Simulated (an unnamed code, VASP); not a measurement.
# Al (Al wire along [110], 4 atoms a period): VASP beside the unnamed code, part 2 of 2

One calculation is typed for both programs; each brings its own data sets. How far apart do they land? Of the first pair: The structure shown is the start of the unnamed-code relaxation below; VASP solves that cell, so the two are compared at the walk's first step.

VASP 6.6.1 and the unnamed code.

So far: Starting point; the unnamed code: relaxation, PBE; VASP: single point, PBE, start cell, pair 1.

### 3. VASP: single point, PBE, start cell, pair 1 (continued)

Level of this step: PBE; plane waves and PAW (Al) (VASP).

Numbers of over 12 decimals in the logs are rounded to 6 here.

Parts of OUTCAR (step 3):

```text
ion  position               nearest neighbor table
   1  0.314  0.500  0.000-   4 2.86   4 2.86   3 2.86   3 2.86
   2  0.686  0.500  0.000-   4 2.86   4 2.86   3 2.86   3 2.86
   3  0.500  0.352  0.500-   4 2.86   2 2.86   1 2.86   1 2.86   2 2.86
   4  0.500  0.648  0.500-   3 2.86   2 2.86   1 2.86   1 2.86   2 2.86

  LATTYP: Found a simple orthorhombic cell.
 ALAT       =     2.8567110000
 B/A-ratio  =     3.3804609567
 C/A-ratio  =     3.7945735498

 Subroutine GETGRP returns: Found  8 space group operations
 (whereof  4 operations were pure point group operations)

The static configuration has the point symmetry C_2v.
 The point group associated with its full space group is D_2h.

 Found     15 irreducible k-points:

   k-points           NKPTS =     15   k-points in BZ     NKDIM =     15   number of bands    NBANDS=     12

   dimension x,y,z NGX =    72 NGY =   64 NGZ =   20
   dimension x,y,z NGXF=   144 NGYF=  128 NGZF=   40

   ENCUT  =  400.0 eV  29.40 Ry    5.42 a.u.  17.68 15.75  4.66*2*pi/ulx,y,z

   NELECT =      12.0000    total number of electrons

 k-points in reciprocal lattice and weights: Automatic mesh
   0.00000000  0.00000000  0.00000000       0.034
   0.00000000  0.00000000  0.03448276       0.069
   0.00000000  0.00000000  0.06896552       0.069
   0.00000000  0.00000000  0.10344828       0.069
   0.00000000  0.00000000  0.13793103       0.069
   0.00000000  0.00000000  0.17241379       0.069
   0.00000000  0.00000000  0.20689655       0.069
   0.00000000  0.00000000  0.24137931       0.069
   0.00000000  0.00000000  0.27586207       0.069
[...]
0.00000000  0.00000000  0.44827586       0.069
   0.00000000  0.00000000  0.48275862       0.069

 average (electrostatic) potential at core
       1 -82.1607       2 -82.1607       3 -82.1023       4 -82.1023

 E-fermi :  -1.5007

 k-point     1 :       0.0000    0.0000    0.0000
  band No.  band energies     occupation
    ...
      3      -6.7778      2.00000
      4      -4.7450      2.00000
      5      -3.1039      2.00000
      6      -2.9500      2.00000
      7      -1.7709      1.99104
      8      -0.1972      0.00000
      9       1.2486      0.00000
     10       1.3490      0.00000
     11       1.4926      0.00000
     12       2.4010      0.00000

 k-point     2 :       0.0000    0.0000    0.0345
  band No.  band energies     occupation
    ...
      3      -6.7566      2.00000
      4      -4.7239      2.00000
      5      -3.0836      2.00000
      6      -2.9298      2.00000
      7      -1.7509      1.98666
      8      -0.1770      0.00000
      9       1.2681      0.00000
     10       1.3696      0.00000
     11       1.5125      0.00000
     12       2.4195      0.00000

 k-point     3 :       0.0000    0.0000    0.0690
  band No.  band energies     occupation
    ...
      3      -6.6928      2.00000
      4      -4.6606      2.00000
      5      -3.0226      2.00000
      6      -2.8690      2.00000
      7      -1.6909      1.95637
      8      -0.1166      0.00000
      9       1.3262      0.00000
     10       1.4312      0.00000
     11       1.5712      0.00000
     12       2.4718      0.00000

  Total       -0.9668997     -0.5212473     -6.4704082      0.0000000      0.0000000      0.0000000
  in kB       -5.1802916     -2.7926502    -34.6660564      0.0000000      0.0000000      0.0000000
  external PRESSURE =     -14.2129994 kB  Pullay stress =       0.0000000 kB

  energy-cutoff  :      400.00
  volume of cell :      299.05
      direct lattice vectors                 reciprocal lattice vectors
    10.840000000  0.000000000  0.000000000     0.092250923  0.000000000  0.000000000
     0.000000000  9.657000000  0.000000000     0.000000000  0.103551828  0.000000000
     0.000000000  0.000000000  2.856711000     0.000000000  0.000000000  0.350052910

 POSITION                                       TOTAL-FORCE (eV/Angst)
 -----------------------------------------------------------------------------------
      3.40000      4.82836      0.00000         0.252013      0.000000      0.000000
      7.44000      4.82836      0.00000        -0.252013      0.000000      0.000000
      5.42000      3.40000      1.42836         0.000000      0.050029      0.000000
      5.42000      6.25671      1.42836         0.000000     -0.050029      0.000000
 -----------------------------------------------------------------------------------
    total drift:                                0.000000     -0.000000      0.000000

  FREE ENERGIE OF THE ION-ELECTRON SYSTEM (eV)
  ---------------------------------------------------
  free  energy   TOTEN  =       -11.8347921952 eV

  energy  without entropy=      -11.8173168235  energy(sigma->0) =      -11.82605451

 total charge
# of ion       s       p       d       tot
------------------------------------------
    1        0.496   0.261   0.000   0.757
    2        0.496   0.261   0.000   0.757
    3        0.466   0.292   0.000   0.758
    4        0.466   0.292   0.000   0.758
--------------------------------------------------
tot          1.924   1.105   0.000   3.029

[... 3 further parts left out ...]
```

### 4. Differences

Known differences besides the potentials themselves: the cutoff is 420 eV in the unnamed code and 400 eV in VASP. Total energies have different zeros and are not compared.

Forces (eV/Å; atoms numbered as in POSCAR):

| atom | unnamed code x, y, z | VASP x, y, z |
| --- | --- | --- |
| Al1 | 0.251, 0.000, 0.000 | 0.252, 0.000, 0.000 |
| Al2 | -0.251, 0.000, 0.000 | -0.252, 0.000, 0.000 |
| Al3 | 0.000, 0.049, 0.000 | 0.000, 0.050, 0.000 |
| Al4 | 0.000, -0.049, 0.000 | 0.000, -0.050, 0.000 |

The forces differ by 0.5 meV/Å r.m.s., which is 0.5 % of the r.m.s. force of 0.105 eV/Å (both taken over all components).

### 5. The unnamed code: relaxation, PBE

This run makes the geometry at which the two programs are then compared. The cell compared in this pair holds 269.68 Å³, against 299.05 Å³ for the pair before.

The structure compared here is the end of the unnamed-code relaxation.

This is the run of step 2 again, met here at its other cell.

### 6. VASP: single point, PBE, cell relaxed in part, pair 2

The same cell, functional, mesh and smearing now go to VASP, with its own data sets.

Contents of INCAR:

```
SYSTEM = Al
PREC = Accurate
ENCUT = 500
EDIFF = 1E-06
NELM = 120
ISMEAR = -1
SIGMA = 0.05
LREAL = .FALSE.
ALGO = Normal
GGA = PE
NBANDS = 12
LORBIT = 11
LWAVE = .FALSE.
LCHARG = .FALSE.
ISIF = 2
LASPH = .TRUE.
GGA_COMPAT = .FALSE.
```

Contents of POSCAR:

```
Al
1.0
   10.8400000000      0.0000000000      0.0000000000
    0.0000000000      9.6570000000      0.0000000000
    0.0000000000      0.0000000000      2.5762110663
Al
4
Direct
    0.3089887488      0.4999850570      0.0000000000
    0.6910112512      0.4999850570      0.0000000000
    0.5000000000      0.3546872945      0.5000000000
    0.5000000000      0.6452828195      0.5000000000
```

Contents of KPOINTS:

```
Automatic mesh
0
Gamma
1 1 29
0 0 0
```

PAW data sets: Al (PBE family, release 64).

Started as:

```console
$ mpirun -np 1 vasp_std
```

Output:

```text
[... set-up lines as in an earlier step ...]
 entering main loop
       N       E                     dE             d eps       ncg     rms          rms(c)
DAV:   1     0.302992833971E+02    0.30299E+02   -0.34042E+03   360   0.640E+02
DAV:   2    -0.116376984479E+02   -0.41937E+02   -0.38838E+02   548   0.941E+01
DAV:   3    -0.133883265928E+02   -0.17506E+01   -0.17369E+01   436   0.205E+01
DAV:   4    -0.134471203902E+02   -0.58794E-01   -0.58765E-01   552   0.493E+00
[...]
DAV:  15    -0.122388876905E+02   -0.76327E-04   -0.17008E-05   420   0.239E-02    0.361E-03
DAV:  16    -0.122388938500E+02   -0.61595E-05   -0.25385E-06   380   0.980E-03    0.199E-03
DAV:  17    -0.122388940119E+02   -0.16187E-06   -0.78234E-07   276   0.502E-03
   1 F= -.12238894E+02 E0= -.12228224E+02  d E =-.213399E-01
```

OUTCAR, selected parts (step 6):

```text
  Total        0.1954468     -0.3792739     -0.0283474      0.0000000      0.0000000      0.0000000
  in kB        1.1611442     -2.2532563     -0.1684114      0.0000000      0.0000000      0.0000000
  external PRESSURE =      -0.4201745 kB  Pullay stress =       0.0000000 kB

 POSITION                                       TOTAL-FORCE (eV/Angst)
 -----------------------------------------------------------------------------------
      3.34944      4.82836      0.00000         0.016031     -0.000000      0.000000
      7.49056      4.82836      0.00000        -0.016031     -0.000000      0.000000
      5.42000      3.42522      1.28811         0.000000      0.007275      0.000000
      5.42000      6.23150      1.28811         0.000000     -0.007275      0.000000
 -----------------------------------------------------------------------------------
    total drift:                                0.000000     -0.000000      0.000000

  FREE ENERGIE OF THE ION-ELECTRON SYSTEM (eV)
  ---------------------------------------------------
  free  energy   TOTEN  =       -12.2388940119 eV

  energy  without entropy=      -12.2175541376  energy(sigma->0) =      -12.22822407

[... 1 part as in an earlier step ...]

[... 2 further parts left out ...]
[key lines of the parts left out:]
E-fermi :  -1.1626
```

### 7. Side by side

What differs besides the data sets and the points named for the pairs above, as far as they apply: the cutoff is 420 eV in the unnamed code and 500 eV in VASP; the unnamed code's pressure holds a Pulay correction, VASP's none. Total energies have different zeros and are not compared.

The two programs side by side:

| quantity | unnamed code | VASP | difference |
| --- | --- | --- | --- |
| pressure (GPa) | -0.04 | -0.04 | 0.00 |

### 8. What came out

```
r.m.s. force difference (single point, PBE, start cell, pair 1)          : 0.5 meV/Å
difference in pressure (single point, PBE, cell relaxed in part, pair 2) : 0.0029 GPa
```

What this shows: The r.m.s. force difference is 0.5 meV/Å (single point, PBE, start cell, pair 1), within the 12 meV/Å picked in this series as the mark of a large difference. How closely two codes agree says nothing of how well the functional describes the real material.

[Lines on the potential files, build, host, timing and source positions are cut from VASP's logs without a mark.]

[Logs are printed without paths, hosts, clocks, repeated set-up lines and the standing remarks that a program may print on its own settings, such as how far it seeks lower states.]

[Hosts, paths, dates, database ids (printed as entryN), source tags and the programs' standing remarks are cut or masked in the printed files.]

[VASP runs that did not converge can be left out without a line of their own.]
